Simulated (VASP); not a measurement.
Method: RPBE GGA, VASP's PBE PAW potentials (set 64) (plane waves; VASP).

VASP ran on this input.

INCAR:
```
SYSTEM = Eu
PREC = Accurate
ENCUT = 520
EDIFF = 1E-6
NELM = 100
ALGO = Normal
LREAL = .FALSE.
LASPH = .TRUE.
ISMEAR = 1
SIGMA = 0.1
GGA = RP
LMAXMIX = 6
LWAVE = .FALSE.
LCHARG = .FALSE.
IBRION = 2
ISIF = 3
NSW = 60
EDIFFG = -0.01
```

POSCAR:
```
Eu
1
   -2.2900000000     2.2900000000     2.2900000000
    2.2900000000    -2.2900000000     2.2900000000
    2.2900000000     2.2900000000    -2.2900000000
Eu
1
Direct
  0.0000000000   0.0000000000   0.0000000000
```

**KPOINTS**
```
kpoints
0
gamma
 10 10 10
```

POTCAR, in this order: Eu_2 (PBE.64 set). Program: vasp_std.

The run wrote:

File OUTCAR:
```
 ion  position               nearest neighbor table
   1  0.000  0.000  0.000-
  LATTYP: Found a body centered cubic cell.
 ALAT       =     4.5800000000
 Subroutine PRICEL returns:
 Original cell was already a primitive cell.
 Subroutine GETGRP returns: Found 48 space group operations
The static configuration has the point symmetry O_h .
The dynamic configuration has the point symmetry O_h .
 Subroutine INISYM returns: Found 48 space group operations
 Subroutine IBZKPT returns following result:
 Found     47 irreducible k-points:

 Following reciprocal coordinates:
            Coordinates               Weight
  0.000000  0.000000  0.000000      1.000000
  0.100000  0.000000  0.000000     12.000000
  0.200000  0.000000  0.000000     12.000000
  0.300000  0.000000  0.000000     12.000000
  0.400000  0.000000  0.000000     12.000000
  0.500000  0.000000  0.000000      6.000000
  0.100000  0.100000  0.000000     24.000000
  0.200000  0.100000 -0.000000     48.000000
  0.300000  0.100000  0.000000     48.000000
  0.400000  0.100000  0.000000     48.000000
  0.200000  0.200000  0.000000     24.000000
  0.300000  0.200000  0.000000     48.000000
  0.400000  0.200000  0.000000     24.000000
  0.300000  0.300000  0.000000     24.000000
  0.100000  0.100000  0.100000      8.000000
  0.200000  0.100000  0.100000     24.000000
  0.300000  0.100000  0.100000     24.000000
  0.400000  0.100000  0.100000     12.000000
 -0.100000  0.100000  0.100000      6.000000
  0.200000  0.200000  0.100000     24.000000
  0.300000  0.200000  0.100000     48.000000
 -0.200000  0.200000  0.100000     24.000000
  0.300000  0.300000  0.100000      8.000000
 -0.300000  0.300000  0.100000     24.000000
 -0.200000  0.300000  0.100000     24.000000
 -0.400000  0.400000  0.100000     24.000000
 -0.300000  0.400000  0.100000     48.000000
  0.500000  0.500000  0.100000     12.000000
 -0.400000  0.500000  0.100000     48.000000
 -0.300000  0.500000  0.100000     24.000000
 -0.400000 -0.400000  0.100000     24.000000
  0.200000  0.200000  0.200000      8.000000
  0.300000  0.200000  0.200000     12.000000
 -0.200000  0.200000  0.200000      6.000000
 -0.300000  0.300000  0.200000     24.000000
 -0.400000  0.400000  0.200000     24.000000
 -0.300000  0.400000  0.200000     24.000000
  0.500000  0.500000  0.200000     12.000000
 -0.400000  0.500000  0.200000     48.000000
 -0.400000 -0.400000  0.200000      8.000000
   k-points           NKPTS =     47   k-points in BZ     NKDIM =     47   number of bands    NBANDS=      8
   number of dos      NEDOS =    301   number of ions     NIONS =      1
   total plane-waves  NPLWV =  27000
   dimension x,y,z NGX =    30 NGY =   30 NGZ =   30
   dimension x,y,z NGXF=    60 NGYF=   60 NGZF=   60
   ions per type =               1
   PREC   = accura    normal or accurate (medium, high low for compatibility)
   ISTART =      0    job   : 0-new  1-cont  2-samecut
   ICHARG =      2    charge: 1-file 2-atom 10-const
   ISPIN  =      1    spin polarized calculation?
   LNONCOLLINEAR =      F non collinear calculations
   LSORBIT =      F    spin-orbit coupling
   INIWAV =      1    electr: 0-lowe 1-rand  2-diag
   ENCUT  =  520.0 eV  38.22 Ry    6.18 a.u.   7.37  7.37  7.37*2*pi/ulx,y,z
   NELM   =    100;   NELMIN=  2; NELMDL= -5     # of ELM steps
   EDIFF  = 0.1E-05   stopping-criterion for ELM
   LREAL  =      F    real-space projection
   NLSPLINE    = F    spline interpolate recip. space projectors
   LMAXMIX     =    6 max onsite mixed and CHGCAR
   VOSKOWN=      0    Vosko Wilk Nusair interpolation
...
```

**OSZICAR**
```
       N       E                     dE             d eps       ncg     rms          rms(c)
DAV:   1     0.100745562548E+02    0.10075E+02   -0.37458E+03   784   0.805E+02
DAV:   2    -0.137463232029E+01   -0.11449E+02   -0.11292E+02  1032   0.112E+02
DAV:   3    -0.157467912101E+01   -0.20005E+00   -0.19475E+00  1120   0.111E+01
DAV:   4    -0.157615105717E+01   -0.14719E-02   -0.14718E-02  1120   0.120E+00
DAV:   5    -0.157616109001E+01   -0.10033E-04   -0.10033E-04  1128   0.854E-02    0.654E+00
DAV:   6    -0.158964915310E+01   -0.13488E-01   -0.25838E-03  1184   0.491E-01    0.389E+00
DAV:   7    -0.159781149947E+01   -0.81623E-02   -0.63632E-03  1176   0.746E-01    0.659E-02
DAV:   8    -0.159793996547E+01   -0.12847E-03   -0.17492E-04  1224   0.110E-01    0.151E-02
DAV:   9    -0.159795390471E+01   -0.13939E-04   -0.13635E-05   896   0.289E-02    0.561E-03
DAV:  10    -0.159795397491E+01   -0.70203E-07   -0.21756E-06  1312   0.123E-02
   1 F= -.15979540E+01 E0= -.15978247E+01  d E =-.159795E+01
       N       E                     dE             d eps       ncg     rms          rms(c)
DAV:   1    -0.159810340516E+01   -0.14950E-03   -0.27883E-03   920   0.538E-01    0.457E-02
DAV:   2    -0.159801723251E+01    0.86173E-04   -0.83811E-05  1152   0.918E-02    0.251E-02
DAV:   3    -0.159797965929E+01    0.37573E-04   -0.11067E-04  1168   0.985E-02    0.116E-02
DAV:   4    -0.159797879655E+01    0.86274E-06   -0.87681E-07   632   0.873E-03
   2 F= -.15979788E+01 E0= -.15978452E+01  d E =-.248216E-04
```

**OUTCAR**
```
------------------------ aborting loop because EDIFF is reached ----------------------------------------
  FORCE on cell =-STRESS in cart. coord.  units (eV):
  Direction    XX          YY          ZZ          XY          YZ          ZX
  --------------------------------------------------------------------------------------
  Total        0.0086946      0.0086946      0.0086946     -0.0000000     -0.0000000     -0.0000000
  in kB        0.2893803      0.2893803      0.2893803     -0.0000000     -0.0000000     -0.0000000
  external PRESSURE =       0.2893803 kB  Pullay stress =       0.0000000 kB
  volume of cell :       48.14
      direct lattice vectors                 reciprocal lattice vectors
    -2.291626423  2.291626423  2.291626423     0.000000000  0.218185650  0.218185650
     2.291626423 -2.291626423  2.291626423     0.218185650  0.000000000  0.218185650
     2.291626423  2.291626423 -2.291626423     0.218185650  0.218185650  0.000000000
 POSITION                                       TOTAL-FORCE (eV/Angst)
 -----------------------------------------------------------------------------------
      0.00000      0.00000      0.00000         0.000000      0.000000     -0.000000
 -----------------------------------------------------------------------------------
    total drift:                               -0.000000     -0.000000      0.000000
  FREE ENERGIE OF THE ION-ELECTRON SYSTEM (eV)
  ---------------------------------------------------
  free  energy   TOTEN  =        -1.5979787966 eV

  energy  without entropy=       -1.5975780317  energy(sigma->0) =       -1.59784521

 reached required accuracy - stopping structural energy minimisation
```
(Selected blocks of OUTCAR.)

CONTCAR:
```
Eu
   1.00000000000000
    -2.2916264225773064    2.2916264225773064    2.2916264225773064
     2.2916264225773064   -2.2916264225773064    2.2916264225773064
     2.2916264225773064    2.2916264225773064   -2.2916264225773064
  Eu
     1
Direct
     0.0000000000000000    0.0000000000000000    0.0000000000000000
```

OUTCAR:
```
 val. band max:        1.5502109492   @ k =  -0.4000   0.5000   0.3000

 cond. band min:       1.5911619427   @ k =   0.5000   0.5000   0.3000


 Fermi energy:         1.5809121180

 k-point     1 :       0.0000    0.0000    0.0000
  band No.  band energies     occupation
      1     -17.3251      2.00000
      2     -17.3251      2.00000
      3     -17.3251      2.00000
      4      -2.1232      2.00000
      5       4.0406      0.00000
      6       4.0406      0.00000
      7       4.0406      0.00000
      8       5.5777      0.00000

 k-point     2 :       0.1000    0.0000    0.0000
  band No.  band energies     occupation
      1     -17.3576      2.00000
      2     -17.3355      2.00000
      3     -17.3251      2.00000
      4      -1.9189      2.00000
      5       3.8701      0.00000
      6       3.9250      0.00000
      7       4.2446      0.00000
      8       5.3394      0.00000

 k-point     3 :       0.2000    0.0000    0.0000
  band No.  band energies     occupation
      1     -17.4413      2.00000
      2     -17.3625      2.00000
      3     -17.3253      2.00000
      4      -1.3458      2.00000
      5       3.4396     -0.00000
      6       3.4862     -0.00000
      7       4.8429      0.00000
      8       5.2294      0.00000

 k-point     4 :       0.3000    0.0000    0.0000
  band No.  band energies     occupation
      1     -17.5418      2.00000
      2     -17.3957      2.00000
      3     -17.3256      2.00000
      4      -0.5363      2.00000
      5       2.8404     -0.00000
      6       3.0952     -0.00000
      7       5.4145      0.00000
      8       5.7452      0.00000

 k-point     5 :       0.4000    0.0000    0.0000
  band No.  band energies     occupation
      1     -17.6209      2.00000
      2     -17.4223      2.00000
      3     -17.3258      2.00000
      4       0.2242      2.00000
      5       2.5097     -0.00000
      6       2.8237     -0.00000
      7       5.5148      0.00000
...
```

The 4f electrons are frozen in the core of the lanthanide potential, so the 4f levels and their magnetism are missing. Eu is a metal: the "val. band max" and "cond. band min" lines give only the highest filled and lowest empty levels on this k-mesh, not a band gap.

The crystal is elemental Eu in the bcc structure, run without spin polarization. This run relaxes it. Symmetry was kept, so distortions that lower it aren't found.
